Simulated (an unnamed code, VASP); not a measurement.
## Cross-check of MgS between VASP and the unnamed code

One calculation is typed for both programs; each brings its own data sets. How far apart do they land? The cell is generated by rule, not measured, and may not be a known phase. The structure shown is the end of the unnamed-code relaxation below.

Main program and level: unnamed code; plane waves, with VASP 6.6.1 beside it; r2SCAN.

The structure was built from a prototype and need not be the compound's stable phase.

## Step 1: Starting point

It takes space group F-43m (No. 216, cubic). Conventional cell: a = 5.661 Å, b = 5.661 Å, c = 5.661 Å, α = 90.00°, β = 90.00°, γ = 90.00°. Mg has 4 S at 2.45 Å nearest. Nearest to S lie 4 Mg at 2.45 Å. Farther neighbours and most contacts between anions are not listed. That group holds within 0.01 Å; judged at 0.001 Å it is I-4m2 (No. 119).

## Step 2: unnamed code: relaxation, r2SCAN

The unnamed code runs on its default PAW (the set named soft_2) files.

This run makes the geometry at which the two programs are then compared.

Contents of input.yaml:

```yaml
crystal:
  lattice:
    - [4.002, 0.0, 0.0]
    - [0.0, 4.002, 0.0]
    - [0.0, 0.0, 5.7282221264]
  atoms:
    - { symbol: Mg, position: [0.0, 0.0, 0.0] }
    - { symbol: S, position: [0.5, 0.0, 0.25] }
    - { symbol: Mg, position: [0.5, 0.5, 0.5] }
    - { symbol: S, position: [0.0, 0.5, 0.75] }
kpoints:
  mp_grid: { grid: [6, 6, 4] }
scf:
  occupations: { method: fixed }
  max_iter: 120
hamiltonian:
  xc: r2scan
output: {}
relax:
  f_tol: 0.01
  max_steps: 40
  cell: { fix: [a, b, angles] }
```

Launch:

```sh
dft run input.yaml --threads 4 --pin off --max-ram 10240MiB --backend cpu --events-out ev --progress --plain --runs-dir out
```

Numbers of over 12 decimals in the logs are rounded to 6 here.

The program printed:

```text
Engine: dft, aarch64-unknown-linux-gnu
Pseudopotentials: kind: paw
Pseudopotential: Mg, paw, valence charge 10, recommended cutoff 500 eV (meta_gga), Mg.paw
Pseudopotential: S, paw, valence charge 6, recommended cutoff 500 eV (meta_gga), S.paw
Functional definition: r2SCAN
  parameter k0 = 0.174
  parameter k1 = 0.065
  parameter a1 = 4.9479
  exchange = r2scan_x(k0 = k0, k1 = k1, a1 = a1)
  correlation = r2scan_c
Crystal: 4 atoms, lattice volume = 91.743 Å³
Basis set: ecut = 500 eV, 2357 PW (Γ), exchange–correlation on 120×120×180 points (64 copies of the dense FFT grid, shifted against one another)
Bands: 20, of which v1, the nominal top of the filled ones, is band 16 counted from 1 (15 counted from 0)
Symmetry: 16 space group operations
Space group: I-4m2 (ITA 119), of the structure as read, at distance tolerance 4.5e-5 Å
k-points: 30 of 144 (time reversal used)
Non-local potential: Mg, projectors of the file, l = 0: 3, l = 1: 2, l = 2: 1
Non-local potential: S, projectors of the file, l = 0: 2, l = 1: 2, l = 2: 2
PAW form: soft (Blöchl's): semilocal exchange-correlation on the pseudo side does not see the compensation charge
PAW frozen core: Mg, regenerated for the run's functional (the file was generated under x = pbe(κ = 0.804, μ = 0.219515), c = pbe(β = 0.066725))
PAW frozen core: S, regenerated for the run's functional (the file was generated under x = pbe(κ = 0.804, μ = 0.219515), c = pbe(β = 0.066725))
PAW one-centre angular grid: Mg, 302 points (default); XC on 224 Gauss nodes
PAW one-centre angular grid: S, 302 points (default); XC on 160 Gauss nodes
Initial density: superposition of atomic densities (neutral atoms: chi_scale 0, normalization atom), corrected by the library's trained network
Initial wavefunctions: pseudopotential atomic-orbital guess
Functional: x = r2scan, c = r2scan; τ floored in thin density (d = 2e-4 eV/Å³)
SCF iter   1: F=—  HF=-5670.971704 eV  |F-HF|=—  |Δ(HF+E_count)|=         —  Δρ=6.04e-3  dr2=1.29e-2  dr2_τ=1.32e-2  ethr=1.77e-3  ⟨swp⟩=4.7  Hψ=2684  notcnv=0  defer=58
preconditioner: auto → Resta (q_TF=auto, 2.289 Å⁻¹)  ε∞=3.2  [insulator: Δε(μ)=4.042 eV  Ē_g=10.500 eV  n_scr=20 (ndim 8)  ℏωp=15.5 eV  f_vac=0.020  ε∞_Penn≈3.2]
SCF iter   2: F=—  HF=-5671.023284 eV  |F-HF|=—  |Δ(HF+E_count)|=   5.16e-2  Δρ=2.82e-3  dr2=4.47e-3  dr2_τ=1.18e-4  ethr=4.02e-5  ⟨swp⟩=3.0  Hψ=1440  notcnv=0  defer=60
SCF iter   3: F=—  HF=-5671.023583 eV  |F-HF|=—  |Δ(HF+E_count)|=   2.99e-4  Δρ=7.82e-4  dr2=5.41e-4  dr2_τ=1.31e-5  ethr=1.40e-5  ⟨swp⟩=3.0  Hψ=953  notcnv=0  defer=60
SCF iter   4: F=—  HF=-5671.023601 eV  |F-HF|=—  |Δ(HF+E_count)|=   1.77e-5  Δρ=9.70e-5  dr2=1.53e-5  dr2_τ=6.80e-7  ethr=1.69e-6  ⟨swp⟩=2.0  Hψ=660  notcnv=0  defer=60
SCF iter   5: F=—  HF=-5671.023601 eV  |F-HF|=—  |Δ(HF+E_count)|=   5.04e-7  Δρ=2.79e-5  dr2=8.53e-7  dr2_τ=6.59e-8  ethr=4.79e-8  ⟨swp⟩=2.0  Hψ=832  notcnv=0
SCF iter   6: F=-5671.023602 eV  HF=-5671.023602 eV  |F-HF|=2.17e-8  |Δ(HF+E_count)|=   2.38e-7  Δρ=5.45e-6  dr2=2.78e-8  dr2_τ=1.12e-9  ethr=3.13e-10  ⟨swp⟩=5.0  Hψ=2179  notcnv=0
SCF 1 converged in 6 iterations: F = -5671.023602 eV  dr2 = 2.78e-8
  greatest PAW one-centre occupation: 1.000 electrons in one spin orbital (limit 2), on the Mg atom at site 2 (counted from 0), in its partial waves of l = 0
relax step   1: F+E_penalty+E_count = -5671.02360156 eV  Δ(F+E_penalty+E_count) = +0.000e0 eV  max|allowed force component| = 1.036e-16 eV/Å  Δτ_max = 0.0000 Å  P = -0.636 GPa  Ω = 91.743 Å³  fix = [a, b, alpha, beta, gamma]  reactions: a -0.536, b -0.536 GPa  (6 SCF iters, dr2 threshold 1.00e-7 eV, accepted)
[...]
relax step   2: F+E_penalty+E_count = -5671.02601984 eV  Δ(F+E_penalty+E_count) = -2.418e-3 eV  max|allowed force component| = 5.811e-17 eV/Å  Δτ_max = 0.0000 Å  P = -0.214 GPa  Ω = 91.085 Å³  energy of the carried Pulay correction = +9.709e-5 eV  fix = [a, b, alpha, beta, gamma]  reactions: a -0.175, b -0.175 GPa  (4 SCF iters, dr2 threshold 4.00e-7 eV, accepted)
[...]
relax step   3: F+E_penalty+E_count = -5671.02639555 eV  Δ(F+E_penalty+E_count) = -3.757e-4 eV  max|allowed force component| = 9.606e-17 eV/Å  Δτ_max = 0.0000 Å  P = +0.017 GPa  Ω = 90.733 Å³  energy of the carried Pulay correction = +1.496e-4 eV  fix = [a, b, alpha, beta, gamma]  reactions: a +0.026, b +0.026 GPa  (4 SCF iters, dr2 threshold 2.13e-7 eV, accepted)
[...]
relax step   4: F+E_penalty+E_count = -5671.02625001 eV  Δ(F+E_penalty+E_count) = +1.455e-4 eV  max|allowed force component| = 9.606e-17 eV/Å  Δτ_max = 0.0000 Å  P = +0.017 GPa  Ω = 90.733 Å³  fix = [a, b, alpha, beta, gamma]  reactions: a +0.026, b +0.026 GPa  stress off target by 8.42e-4 GPa on what of the cell is left free  SCF on the basis re-selected at this cell (its energy is not comparable with the rows above)  (4 SCF iters)
basis re-selected at this cell: Δ(F+E_penalty+E_count) = +1.455e-4 eV, ΔP = +0.000 GPa vs the last step (what re-selecting the basis moved, of the pressure what is left beyond the Pulay correction that the steps carried, after the strain that the cell walked since its last selection, with what the two solves' SCF thresholds leave and, on support functions, any second-order correction that the steps lacked; it is no m [...]
SCF converged after 4 iterations
Free energy (F): -5671.026250 eV
Harris-Foulkes:  -5671.026250 eV  (|F-HF|=3.27e-11)
Internal energy: -5671.026250 eV  (E = F + TS)
E sigma→0 (E₀):  -5671.026250 eV
Fermi energy:    2.839652 eV
--- Per-component energies (eV) ---
  E_band       = -775.076770
  E_kinetic    = 366.923131
  E_local      = -3769.657766  (includes V_loc(G=0)·N_el)
  E_nonlocal   = 247.436638
  E_hartree    = 1366.813775
  E_xc         = -239.923383
  E_vxc        = -270.738078  (∫ρ·V_xc dr)
  E_paw        = -1811.648450  (= ΣΔE_a)
  E_vpaw       = -96.892537  (= ΣTr[D̂ρ^β])
  E_aug_tail   = -0.000000  (compensation charges beyond the density's cutoff)
  E_vtau       = 14.224433  (kinetic-family band-sum trace: ∫τ·v_τ [+ j·A + Jᵃ·Aᵃ] dr)
  E_ewald      = -1830.698245
  E_core_change = -0.271950  (= ΣΔE_core)
  E_smearing   = -0.000000  (= −TS)
  E_closure    = -0.000000  (closes the sum)
  Σ components = -5671.026250   (vs F -5671.026250, Δ=0.00e0)
--- Forces (eV/Å), atoms counted from 1 ---
  atom   1  Mg    -0.00000000    -0.00000000     0.00000000
  atom   2  S      0.00000000     0.00000000    -0.00000000
  atom   3  Mg    -0.00000000    -0.00000000     0.00000000
  atom   4  S      0.00000000     0.00000000    -0.00000000
  max |Σ_I F_I| component: 2.54e-16 eV/Å
--- Stress (GPa, compression-positive) ---
        0.026213       0.000000       0.000000
        0.000000       0.026213       0.000000
        0.000000       0.000000      -0.000842
  P = ⅓ Tr σ = 0.0172 GPa (0.172 kbar)
--- Relaxed structure (3 steps of the walk, 3 accepted, 1 SCFs on fresh bases) ---
  F+E_penalty+E_count = -5671.02625001 eV   max|allowed force component| = 9.606e-17 eV/Å   (the final SCF, on the basis selected at the relaxed cell)
  cell:  # Å, volume = 90.7325 Å³
    - [4.002, 0, 0]
    - [0, 4.002, 0]
    - [0, 0, 5.665115]
  atoms:
    - { symbol: Mg, position: [0, 0, 0] }
    - { symbol: S, position: [0.5, 0, 0.25] }
    - { symbol: Mg, position: [0.5, 0.5, 0.5] }
    - { symbol: S, position: [0, 0.5, 0.750000] }
```

Wall time 15 s (4 threads of Arm Neoverse N1, shared host); peak memory 0.49 GiB.

## Step 3: VASP: single point, r2SCAN

The same cell, functional and mesh now go to VASP, with its own data sets.

Lines of VASP's logs that name or quote its potential files are left out.

Contents of INCAR:

```
SYSTEM = MgS
  PREC = Accurate
  ENCUT = 520
  EDIFF = 1E-7
  ISMEAR = 0
  SIGMA = 0.01
  LREAL = .False.
  LASPH = .True.
  NELM = 60
  ALGO = Normal
  ISIF = 2
  LWAVE = .False.
  LCHARG = .False.
  METAGGA = R2SCAN
  LMIXTAU = .True.
  NBANDS = 16
```

Contents of POSCAR:

```
MgS
1.0
    4.0020000000      0.0000000000      0.0000000000
    0.0000000000      4.0020000000      0.0000000000
    0.0000000000      0.0000000000      5.6651154875
Mg S
2 2
Direct
    0.0000000000      0.0000000000      0.0000000000
    0.5000000000      0.5000000000      0.5000000000
    0.5000000000      0.0000000000      0.2500000000
    0.0000000000      0.5000000000      0.7500000000
```

Contents of KPOINTS:

```
Automatic mesh
0
Gamma
  6 6 4
  0 0 0
```

The projector-augmented-wave data sets are Mg and S (PBE family, release 64).

Launch:

```sh
mpirun -np 1 vasp_std > vasp.out
```

The program printed:

```text
[banner, memory and clock lines left out]
POSCAR found type information on POSCAR MgS
 POSCAR found :  2 types and       4 ions
|                                                                             |
|                                                                             |
|     You enforced a specific xc type in the INCAR file but a different       |
|     [... a line on the potential file left out ...]
|     I HOPE YOU KNOW WHAT YOU ARE DOING!                                     |
|                                                                             |

 LDA part: xc-table for (None), standard interpolation
 POSCAR, INCAR and KPOINTS ok, starting setup
 FFT: planning ... GRIDC
 FFT: planning ... GRID_SOFT
 FFT: planning ... GRID
 WAVECAR not read
 entering main loop
N       E                     dE             d eps       ncg     rms          rms(c)
DAV:   1     0.501439071269E+02    0.50144E+02   -0.62758E+03   968   0.826E+02
DAV:   2    -0.282818684587E+02   -0.78426E+02   -0.71842E+02  1408   0.145E+02
DAV:   3    -0.343906869368E+02   -0.61088E+01   -0.60837E+01  1280   0.433E+01
DAV:   4    -0.344645642483E+02   -0.73877E-01   -0.73865E-01  1208   0.586E+00
DAV:   5    -0.344659200183E+02   -0.13558E-02   -0.13557E-02  1264   0.799E-01    0.597E+00
DAV:   6    -0.317915668405E+02    0.26744E+01   -0.25170E+00   976   0.832E+00    0.612E+00
DAV:   7    -0.303996392560E+02    0.13919E+01   -0.20110E-01  1032   0.345E+00    0.388E+00
DAV:   8    -0.321750492974E+02   -0.17754E+01   -0.14146E+00   992   0.647E+00    0.141E+00
DAV:   9    -0.308636723333E+02    0.13114E+01   -0.39509E-01   960   0.425E+00    0.812E-01
DAV:  10    -0.309421050609E+02   -0.78433E-01   -0.10666E-01   984   0.277E+00    0.319E-01
DAV:  11    -0.309003473510E+02    0.41758E-01   -0.18168E-02  1000   0.134E+00    0.641E-01
DAV:  12    -0.309018473885E+02   -0.15000E-02   -0.39016E-04  1184   0.178E-01    0.577E-01
DAV:  13    -0.308997309678E+02    0.21164E-02   -0.44406E-03   976   0.592E-01    0.902E-02
DAV:  14    -0.309007365975E+02   -0.10056E-02   -0.40487E-04  1032   0.206E-01    0.108E-01
DAV:  15    -0.309008118450E+02   -0.75248E-04   -0.49729E-05  1080   0.733E-02    0.540E-02
DAV:  16    -0.309007917129E+02    0.20132E-04   -0.47189E-05  1048   0.595E-02    0.198E-02
DAV:  17    -0.309007865262E+02    0.51867E-05   -0.45655E-05  1016   0.627E-02    0.131E-02
DAV:  18    -0.309007979138E+02   -0.11388E-04   -0.10616E-05  1048   0.305E-02    0.400E-03
DAV:  19    -0.309007975939E+02    0.31995E-06   -0.33098E-06  1144   0.138E-02    0.812E-03
DAV:  20    -0.309008003978E+02   -0.28039E-05   -0.24423E-06  1008   0.173E-02    0.429E-03
DAV:  21    -0.309008004411E+02   -0.43338E-07   -0.42825E-08  1024   0.162E-03
   1 F= -.30900800E+02 E0= -.30900800E+02  d E =-.128648E-16
```

Hardware: 1 MPI rank of an x86-64 processor (model not recorded), shared host.

OUTCAR, selected parts (step 3):

```text
 ion  position               nearest neighbor table
   1  0.000  0.000  0.000-   3 2.45   4 2.45   4 2.45   3 2.45
   2  0.500  0.500  0.500-   3 2.45   4 2.45   3 2.45   4 2.45
   3  0.500  0.000  0.250-   1 2.45   2 2.45   2 2.45   1 2.45
   4  0.000  0.500  0.750-   1 2.45   2 2.45   1 2.45   2 2.45

   2 primitive cells build up your supercell.

   2 primitive cells build up your supercell.

----------------------------------------------------------------------------------------

  volume of cell :      45.3663

  direct lattice vectors                    reciprocal lattice vectors
     2.001000000 -2.001000000 -2.832557744     0.249875062  0.000000000 -0.176518908
    -2.001000000  2.001000000 -2.832557744    -0.000000000  0.249875062 -0.176518908
     2.001000000  2.001000000  2.832557744     0.249875062  0.249875062  0.000000000

 Following reciprocal coordinates:
            Coordinates               Weight
  0.000000  0.000000  0.000000      1.000000
  0.166667  0.000000  0.000000      4.000000
  0.333333  0.000000  0.000000      4.000000
  0.500000  0.000000  0.000000      2.000000
  0.166667  0.166667  0.000000      4.000000
  0.333333  0.166667  0.000000      8.000000
  0.500000  0.166667  0.000000      4.000000
  0.333333  0.333333  0.000000      4.000000
  0.500000  0.333333  0.000000      4.000000
  0.500000  0.500000  0.000000      1.000000
  0.000000  0.000000  0.250000      2.000000
  0.166667  0.000000  0.250000      8.000000
[...]
13       9.6141      0.00000
     14       9.7177      0.00000
     15      10.4369      0.00000
     16      11.2723      0.00000

 k-point    13 :       0.3333    0.0000    0.2500
  band No.  band energies     occupation
      1     -10.5203      2.00000
      2     -10.1709      2.00000
      3      -2.0387      2.00000
      4      -1.5401      2.00000
      5      -0.4751      2.00000
      6       0.1799      2.00000
      7       0.4478      2.00000
      8       0.5748      2.00000
      9       6.6235      0.00000
     10       6.9297      0.00000
     11       8.3137      0.00000
     12       9.2522      0.00000
     13       9.3859      0.00000
     14       9.5417      0.00000
     15      10.1153      0.00000
     16      10.2659      0.00000

 k-point    14 :       0.5000    0.0000    0.2500
  band No.  band energies     occupation
      1     -10.2818      2.00000
      2     -10.2818      2.00000
      3      -2.1024      2.00000
      4      -2.1024      2.00000
      5      -0.0199      2.00000
      6      -0.0199      2.00000
      7       0.4318      2.00000
      8       0.4318      2.00000
      9       7.1439      0.00000
     10       7.1439      0.00000
     11       8.2936      0.00000
     12       8.2936      0.00000
     13       9.3801      0.00000
     14       9.3801      0.00000
     15      10.2174      0.00000
     16      10.2174      0.00000

 k-point    15 :       0.1667    0.1667    0.2500
  band No.  band energies     occupation
      1     -10.6644      2.00000
      2     -10.1547      2.00000
      3      -1.7210      2.00000
      4      -0.7793      2.00000
      5      -0.6599      2.00000
      6      -0.1322      2.00000
      7       0.2338      2.00000
      8       0.6606      2.00000
      9       6.6427      0.00000
     10       6.6522      0.00000
     11       8.4379      0.00000
     12       8.7838      0.00000
     13       9.3570      0.00000
     14       9.4438      0.00000
     15       9.9659      0.00000
     16      10.7072      0.00000

 [... further k-points ...]

------------------------ aborting loop because EDIFF is reached ----------------------------------------

  FORCE on cell =-STRESS in cart. coord.  units (eV):
  Direction    XX          YY          ZZ          XY          YZ          ZX
  --------------------------------------------------------------------------------------
  augment   -31.31558   -31.31558   -31.31391     0.00000     0.00000     0.00000
  -------------------------------------------------------------------------------------
  Total       -0.1484439     -0.1484439     -0.1642503      0.0000000      0.0000000     -0.0000000
  in kB       -2.6212594     -2.6212594     -2.9003733      0.0000000      0.0000000     -0.0000000
  external PRESSURE =      -2.7142974 kB  Pullay stress =       0.0000000 kB

 VOLUME and BASIS-vectors are now :
 -----------------------------------------------------------------------------
  energy-cutoff  :      520.00
  volume of cell :       90.73
      direct lattice vectors                 reciprocal lattice vectors
     4.002000000  0.000000000  0.000000000     0.249875062  0.000000000  0.000000000
     0.000000000  4.002000000  0.000000000     0.000000000  0.249875062  0.000000000
     0.000000000  0.000000000  5.665115487     0.000000000  0.000000000  0.176518908

 POSITION                                       TOTAL-FORCE (eV/Angst)
 -----------------------------------------------------------------------------------
      0.00000      0.00000      0.00000        -0.000000      0.000000     -0.000000
      2.00100      2.00100      2.83256         0.000000     -0.000000     -0.000000
      2.00100      0.00000      1.41628        -0.000000     -0.000000     -0.000000
      0.00000      2.00100      4.24884         0.000000      0.000000      0.000000
 -----------------------------------------------------------------------------------
    total drift:                                0.000000     -0.000000     -0.000000

  FREE ENERGIE OF THE ION-ELECTRON SYSTEM (eV)
  ---------------------------------------------------
  free  energy   TOTEN  =       -30.9008004411 eV

  energy  without entropy=      -30.9008004411  energy(sigma->0) =      -30.90080044

[... 9 further parts left out ...]
```

The run ends at a pressure of -0.27 GPa.

## Step 4: Comparison

Known differences besides the potentials themselves: VASP keeps PBE cores, the unnamed code makes them for the functional; fixed occupations in the unnamed code, narrow Gaussian smearing in VASP; the data sets hold 32 valence electrons in the unnamed code (on its default PAW (the set named soft_2) files) and 16 in VASP; the cutoff is 500 eV in the unnamed code and 520 eV in VASP; the unnamed code's pressure holds a Pulay correction, VASP's none. Total energies have different zeros and are not compared.

The two programs side by side:

```
              quantity  unnamed  VASP  difference
        pressure (GPa)    0.02  -0.27       +0.29
gap on the k mesh (eV)   4.142  4.129      +0.013
```

A gap on the mesh is an upper bound, since the band edges may lie between its points.

## Step 5: Results

```yaml
difference_in_gap_on_the_k_mesh_single_point_r2scan: 0.013 eV
```

**Reading.** The difference in gap on the k mesh is 0.013 eV (single point, r2SCAN), within the 0.08 eV picked in this series as the mark of a large difference. The data sets hold unlike numbers of valence electrons (32 in the unnamed code and 16 in VASP), so part of the differences may come from the potentials. 1 further pair of this series is not shown here. Such differences can come from data sets, numerical settings and the points named under the comparisons, not from the functional's error against experiment.

[Lines on the potential files, build, host, timing and source positions are cut from VASP's logs without a mark.]

[Logs are printed without paths, hosts, clocks, repeated set-up lines and the standing remarks that a program may print on its own settings, such as how far it seeks lower states.]

[Hosts, paths, dates, database ids (printed as entryN), source tags and the programs' standing remarks are cut or masked in the printed files.]

[VASP runs that did not converge can be left out without a line of their own.]
